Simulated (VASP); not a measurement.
Given:

```xyz
4
Lattice="1.6477 -5.4650 0.0000 1.6477 5.4650 0.0000 0.0000 0.0000 4.5436" Properties=species:S:1:pos:R:3 pbc="T T T"
P      1.6622     1.0553     4.1416
P      1.6407    -1.0488     0.4143
P      1.6749     4.4106     1.8861
P      1.6131    -4.4171     2.6453
```

Method: PBE GGA, VASP's PBE PAW potentials (set 64) (plane waves; VASP). Settings: 300 eV cut-off, 7×7×5 Γ-centred mesh, Fermi-Dirac smearing of 0.10 eV, potentials P.

Problem. Give the force on each atom (eV/Å).

Solution. 
| atom | Fx | Fy | Fz |
|---|---|---|---|
| P1 | -0.457 | 0.106 | 0.031 |
| P2 | 0.337 | -0.119 | -0.311 |
| P3 | -0.412 | -0.113 | 0.148 |
| P4 | 0.532 | 0.127 | 0.133 |

Problem. Give the stress tensor in GPa (positive for a compressed cell).

Solution. 
```
 1.15   0.30  -2.07
 0.30   1.17   0.65
-2.07   0.65   0.63
```
The pressure is its mean diagonal, 0.98 GPa.

The structure comes from a computed database's P entry; how it stands against other phases isn't given here. The cell was not relaxed at this level, atoms are displaced from their ideal sites.
